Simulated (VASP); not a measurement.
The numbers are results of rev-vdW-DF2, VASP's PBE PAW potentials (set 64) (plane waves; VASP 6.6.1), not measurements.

The input files of a VASP run:

KPOINTS:
```
k-points along high-symmetry lines
10
Line-mode
Reciprocal
  0.000000   0.000000   0.000000 ! GAMMA
  0.500000  -0.000000   0.000000 ! M

  0.500000  -0.000000   0.000000 ! M
  0.333333   0.333333   0.000000 ! K

  0.333333   0.333333   0.000000 ! K
  0.000000   0.000000   0.000000 ! GAMMA

  0.000000   0.000000   0.000000 ! GAMMA
  0.000000   0.000000   0.500000 ! A

  0.000000   0.000000   0.500000 ! A
  0.500000  -0.000000   0.500000 ! L

  0.500000  -0.000000   0.500000 ! L
  0.333333   0.333333   0.500000 ! H

  0.333333   0.333333   0.500000 ! H
  0.000000   0.000000   0.500000 ! A

  0.500000  -0.000000   0.500000 ! L
  0.500000  -0.000000   0.000000 ! M

  0.333333   0.333333   0.500000 ! H
  0.333333   0.333333   0.000000 ! K
```

INCAR:
```
SYSTEM = PtSe2
PREC = Accurate; ENCUT = 520; LREAL = .FALSE.
LASPH = .TRUE.; ICHARG = 11
EDIFF = 1E-7; NELM = 100; ALGO = Normal
LMAXMIX = 6
ISMEAR = 0; SIGMA = 0.05
GGA = MK; LUSE_VDW = .TRUE.; AGGAC = 0.0
PARAM1 = 0.1234568; PARAM2 = 0.7114; ZAB_VDW = -1.8867
LWAVE = .FALSE.; LCHARG = .FALSE.; LORBIT = 11
```

### POSCAR
```
PtSe2
1
    1.8917421610    -3.2765937920     0.0000000000
    1.8917421610     3.2765937920     0.0000000000
    0.0000000000     0.0000000000     4.9727849549
Pt Se
1 2
Direct
  0.0000000000   0.0000000000   0.0000000000
  0.3333330000   0.6666670000   0.2603489813
  0.6666670000   0.3333330000   0.7396510187
```

POTCAR, in this order: Pt Se (PBE.64 set). Program: vasp_std. Read from the step before: CHGCAR.

What VASP printed:

### OSZICAR
```
       N       E                     dE             d eps       ncg     rms          rms(c)
DAV:   1     0.120021907842E+03    0.12002E+03   -0.10323E+04  2724   0.129E+03
DAV:   2    -0.451125876626E+01   -0.12453E+03   -0.12180E+03  3498   0.239E+02
DAV:   3    -0.914360028486E+01   -0.46323E+01   -0.45539E+01  3281   0.477E+01
DAV:   4    -0.918480638193E+01   -0.41206E-01   -0.41190E-01  3372   0.472E+00
DAV:   5    -0.918532883969E+01   -0.52246E-03   -0.52245E-03  3414   0.516E-01
DAV:   6    -0.918534258885E+01   -0.13749E-04   -0.13749E-04  3428   0.816E-02
DAV:   7    -0.918534298970E+01   -0.40084E-06   -0.40092E-06  3435   0.135E-02
DAV:   8    -0.918534300228E+01   -0.12582E-07   -0.12514E-07  3200   0.244E-03
   1 F= -.91853430E+01 E0= -.91838646E+01  d E =-.295679E-02
```

OUTCAR:
```
 val. band max:        6.1268269249   @ k =   0.3704   0.2593   0.0000

 cond. band min:       6.1702268114   @ k =   0.2963   0.2963   0.0000



 k-point     1 :       0.0000    0.0000    0.0000
  band No.  band energies     occupation
      1      -9.2558      2.00000
      2      -6.4853      2.00000
      3      -0.7462      2.00000
      4       0.1033      2.00000
      5       0.1033      2.00000
      6       2.4368      2.00000
      7       2.4368      2.00000
      8       3.6978      2.00000
      9       5.1879      2.00000
     10       5.1879      2.00000
     11       6.7912      0.00000
     12       7.3279      0.00000
     13       7.3279      0.00000
     14       9.6858      0.00000
     15      10.0271      0.00000

 k-point     2 :       0.0556    0.0000    0.0000
  band No.  band energies     occupation
      1      -9.2235      2.00000
      2      -6.5008      2.00000
      3      -0.7052      2.00000
      4       0.1244      2.00000
      5       0.1304      2.00000
      6       2.3952      2.00000
      7       2.4127      2.00000
      8       3.6317      2.00000
      9       5.0305      2.00000
     10       5.1449      2.00000
     11       6.5505      0.00000
     12       7.3557      0.00000
     13       7.4389      0.00000
     14       9.9272      0.00000
     15      10.2386      0.00000

 k-point     3 :       0.1111    0.0000    0.0000
  band No.  band energies     occupation
      1      -9.1280      2.00000
      2      -6.5461      2.00000
      3      -0.5845      2.00000
      4       0.1856      2.00000
      5       0.2108      2.00000
      6       2.2513      2.00000
      7       2.3484      2.00000
      8       3.4275      2.00000
      9       4.7051      2.00000
     10       5.0142      2.00000
     11       6.1008      1.55699
     12       7.4424      0.00000
     13       7.5687      0.00000
     14      10.4735      0.00000
     15      10.7879      0.00000

...
```

The density is held fixed in this step, so its total energy and stress have no physical meaning. Unless said otherwise, spin-orbit coupling is left out, though it shifts the bands of the heavy elements here.

The compound is PtSe2 in the 1T layered structure. It was relaxed first. At this level it is metallic, with no gap: band 11 is empty at Γ but partly filled at k-point 3. The printed "val. band max" and "cond. band min" are only the sampled levels next to the Fermi energy, not the edges of a gap.
